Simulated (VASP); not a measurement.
Method: PBE GGA, VASP's PBE PAW potentials (set 64) (plane waves; VASP).

Input for VASP

INCAR:
```
LASPH = .True.
PREC = Accurate
ISIF = 2   # forces and stress, cell fixed
SIGMA = 0.1   # width (eV)
ALGO = Normal   # blocked Davidson
LREAL = .False.   # projection in real space or not
LCHARG = .False.
EDIFF = 1E-7
LWAVE = .False.
GGA = PE   # PBE
NELM = 100
LMAXMIX = 4   # l cut-off of mixed one-centre charges
ENCUT = 480   # plane-wave cut-off (eV)
SYSTEM = Al3Sc
ISMEAR = 1   # Methfessel-Paxton
```

### KPOINTS
```
Automatic mesh
0
Gamma
8 8 8
0 0 0
```

**POSCAR**
```
Al3Sc
1.0
  4.1063577754   0.0000000000   0.0000000000
  0.0000000000   4.1063577754   0.0000000000
  0.0000000000   0.0000000000   4.1063577754
Sc Al
1 3
Cart
 -0.1999999998   0.0000000000   0.0000000000
  0.0000000000   2.0531788877   2.0531788877
  2.0531788877   0.0000000000   2.0531788877
  2.0531788877   2.0531788877   0.0000000000
```

POTCAR, in this order: Sc_sv Al (PBE.64 set). Program: vasp_std.

The run wrote:

### OUTCAR
```
 ion  position               nearest neighbor table
   1  0.951  0.000  0.000-   3 2.77   4 2.77   3 2.77   4 2.77   2 2.91   2 2.91   2 2.91   2 2.91
                             3 3.05   4 3.05   3 3.05   4 3.05
   2  0.000  0.500  0.500-   3 2.90   4 2.90   4 2.90   3 2.90   3 2.90   4 2.90   4 2.90   3 2.90
                             1 2.91   1 2.91   1 2.91   1 2.91
   3  0.500  0.000  0.500-   1 2.77   1 2.77   4 2.90   2 2.90   4 2.90   2 2.90   4 2.90   4 2.90
                             2 2.90   2 2.90   1 3.05   1 3.05
   4  0.500  0.500  0.000-   1 2.77   1 2.77   3 2.90   2 2.90   3 2.90   2 2.90   3 2.90   3 2.90
                             2 2.90   2 2.90   1 3.05   1 3.05
  LATTYP: Found a simple cubic cell.
 ALAT       =     4.1063577754
 Subroutine PRICEL returns:
 Original cell was already a primitive cell.
 Subroutine GETGRP returns: Found  8 space group operations
The static configuration has the point symmetry C_4v.
The dynamic configuration has the point symmetry C_4v.
 Subroutine INISYM returns: Found  8 space group operations
 Subroutine IBZKPT returns following result:
 Found     75 irreducible k-points:

 Following reciprocal coordinates:
            Coordinates               Weight
  0.000000  0.000000  0.000000      1.000000
  0.125000  0.000000  0.000000      2.000000
  0.000000  0.125000  0.000000      4.000000
  0.250000  0.000000  0.000000      2.000000
  0.000000  0.250000  0.000000      4.000000
  0.375000  0.000000  0.000000      2.000000
  0.000000  0.375000  0.000000      4.000000
  0.500000  0.000000  0.000000      1.000000
  0.000000  0.500000  0.000000      2.000000
  0.125000  0.125000  0.000000      8.000000
  0.000000  0.125000  0.125000      4.000000
  0.250000  0.125000  0.000000      8.000000
  0.000000  0.250000  0.125000      8.000000
  0.125000  0.000000  0.250000      8.000000
  0.375000  0.125000  0.000000      8.000000
  0.000000  0.375000  0.125000      8.000000
  0.125000  0.000000  0.375000      8.000000
  0.500000  0.125000  0.000000      4.000000
...
```

### OSZICAR
```
       N       E                     dE             d eps       ncg     rms          rms(c)
DAV:   1     0.107669080573E+03    0.10767E+03   -0.81781E+03  2108   0.121E+03
DAV:   2    -0.124657295936E+02   -0.12013E+03   -0.11845E+03  2124   0.352E+02
DAV:   3    -0.199688155420E+02   -0.75031E+01   -0.71411E+01  3388   0.698E+01
DAV:   4    -0.201018873696E+02   -0.13307E+00   -0.13188E+00  3046   0.925E+00
DAV:   5    -0.201045920095E+02   -0.27046E-02   -0.26913E-02  3012   0.132E+00    0.884E+00
DAV:   6    -0.191870758933E+02    0.91752E+00   -0.47324E+00  3520   0.253E+01    0.315E+00
DAV:   7    -0.191341065866E+02    0.52969E-01   -0.10382E-01  2762   0.288E+00    0.182E+00
DAV:   8    -0.191102223923E+02    0.23884E-01   -0.44330E-02  3328   0.187E+00    0.229E-01
DAV:   9    -0.191097687843E+02    0.45361E-03   -0.39779E-03  2722   0.615E-01    0.101E-01
DAV:  10    -0.191097073049E+02    0.61479E-04   -0.27473E-04  3182   0.185E-01    0.668E-02
DAV:  11    -0.191097080400E+02   -0.73507E-06   -0.62835E-05  3350   0.955E-02    0.209E-02
DAV:  12    -0.191097048959E+02    0.31441E-05   -0.26063E-05  3490   0.695E-02    0.604E-03
DAV:  13    -0.191097045385E+02    0.35745E-06   -0.26776E-06  3276   0.136E-02    0.200E-03
DAV:  14    -0.191097045946E+02   -0.56190E-07   -0.45522E-07  2458   0.773E-03
   1 F= -.19109705E+02 E0= -.19109018E+02  d E =-.205933E-02
```

### OUTCAR
```
------------------------ aborting loop because EDIFF is reached ----------------------------------------
  FORCE on cell =-STRESS in cart. coord.  units (eV):
  Direction    XX          YY          ZZ          XY          YZ          ZX
  --------------------------------------------------------------------------------------
  Total        0.4758588      0.4112759      0.4112759      0.0000000      0.0000000      0.0000000
  in kB       11.0107857      9.5164165      9.5164165      0.0000000      0.0000000      0.0000000
  external PRESSURE =      10.0145396 kB  Pullay stress =       0.0000000 kB
  volume of cell :       69.24
      direct lattice vectors                 reciprocal lattice vectors
     4.106357775  0.000000000  0.000000000     0.243524811  0.000000000  0.000000000
     0.000000000  4.106357775  0.000000000     0.000000000  0.243524811  0.000000000
     0.000000000  0.000000000  4.106357775     0.000000000  0.000000000  0.243524811
 POSITION                                       TOTAL-FORCE (eV/Angst)
 -----------------------------------------------------------------------------------
      3.90636      0.00000      0.00000         1.880914      0.000000     -0.000000
      0.00000      2.05318      2.05318        -0.196747     -0.000000      0.000000
      2.05318      0.00000      2.05318        -0.842084     -0.000000      0.000000
      2.05318      2.05318      0.00000        -0.842084     -0.000000      0.000000
 -----------------------------------------------------------------------------------
    total drift:                               -0.000154     -0.000000      0.000000
  FREE ENERGIE OF THE ION-ELECTRON SYSTEM (eV)
  ---------------------------------------------------
  free  energy   TOTEN  =       -19.1097045946 eV

  energy  without entropy=      -19.1076452677  energy(sigma->0) =      -19.10901815
```
(Selected blocks of OUTCAR.)

OUTCAR:
```
 val. band max:        7.1561220429   @ k =   0.0000   0.3750   0.2500

 cond. band min:       7.1647630282   @ k =   0.5000   0.2500   0.2500


 Fermi energy:         7.1646260098

 k-point     1 :       0.0000    0.0000    0.0000
  band No.  band energies     occupation
      1     -41.8422      2.00000
      2     -20.5469      2.00000
      3     -20.5469      2.00000
      4     -20.5467      2.00000
      5      -2.8079      2.00000
      6       4.5142      2.00000
      7       4.5168      2.00000
      8       5.3311      2.00000
      9       5.3311      2.00000
     10       5.4097      2.00000
     11       8.4064     -0.00000
     12       8.4341     -0.00000
     13       8.4341     -0.00000
     14       8.4417     -0.00000

 k-point     2 :       0.1250    0.0000    0.0000
  band No.  band energies     occupation
      1     -41.8421      2.00000
      2     -20.5511      2.00000
      3     -20.5466      2.00000
      4     -20.5466      2.00000
      5      -2.6657      2.00000
      6       3.4847      2.00000
      7       4.6280      2.00000
      8       5.3508      2.00000
      9       5.3508      2.00000
     10       6.0758      2.00000
     11       8.3540     -0.00000
     12       8.3540     -0.00000
     13       8.4851     -0.00000
     14       8.9745     -0.00000

 k-point     3 :       0.0000    0.1250    0.0000
  band No.  band energies     occupation
      1     -41.8421      2.00000
      2     -20.5514      2.00000
      3     -20.5466      2.00000
      4     -20.5463      2.00000
      5      -2.6655      2.00000
      6       3.4835      2.00000
      7       4.6273      2.00000
      8       5.3501      2.00000
      9       5.4018      2.00000
     10       6.0255      2.00000
     11       8.2754     -0.00000
     12       8.3586     -0.00000
     13       8.5651     -0.00000
     14       8.9671     -0.00000

 k-point     4 :       0.2500    0.0000    0.0000
  band No.  band energies     occupation
...
```

The compound is Al3Sc in the L1_2 structure. This cell was strained or had an atom moved on purpose.
